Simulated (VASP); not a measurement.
Calculation: PBEsol GGA, VASP's PBE PAW potentials (set 64) (plane waves; VASP).

The input files of a VASP run:

KPOINTS:
```
K-points
0
Gamma
 9 9 5
0 0 0
```

POSCAR:
```
LiTiSe2
1
    3.5798105709     0.0000000000     0.0000000000
   -1.7899052855     3.1002071555    -0.0000000000
   -0.0000000000     0.0000000000     6.4248869684
Li Ti Se
1 1 2
Direct
  0.0000000000   1.0000000000   0.5000000000
  0.0000000000   1.0000000000   0.0000000000
  0.3333330000   0.6666670000   0.2398556072
  0.6666670000   0.3333330000   0.7601443928
```

INCAR:
```
LREAL = .FALSE.   # projection in real space or not
PREC = Accurate
LCHARG = .FALSE.
NSW = 60
NELM = 100   # most electronic steps
ISIF = 3   # ions, shape and volume
ALGO = Normal
LASPH = .TRUE.
LMAXMIX = 4
EDIFFG = -0.02
ISPIN = 2   # spin-polarised
ISMEAR = 1   # Methfessel-Paxton
EDIFF = 1E-6
GGA = PS   # PBEsol
ENCUT = 520   # plane-wave cut-off (eV)
IBRION = 2
SYSTEM = LiTiSe2
LWAVE = .FALSE.
SIGMA = 0.1   # width (eV)
LORBIT = 10
```

POTCAR, in this order: Li_sv Ti_sv Se (PBE.64 set). Program: vasp_std. The INCAR's line for the spin-polarised start is left out here.

What will the output report for the number of irreducible k-points (NKPTS), number of bands (NBANDS), largest plane-wave count, number of space-group operations, FFT grid (NGX, NGY, NGZ)?

```yaml
number of irreducible k-points (NKPTS): 50
number of bands (NBANDS): 17
largest_plane_wave_count: 1945
number_of_space_group_operations: 12
FFT grid (NGX, NGY, NGZ): 28 × 28 × 48
```

The structure comes from a computed database's LiTiSe2 entry (P-3m1); how it stands against other phases isn't given here. This run relaxes it. Symmetry was kept, so distortions that lower it aren't found. The start is the result of an earlier pass.
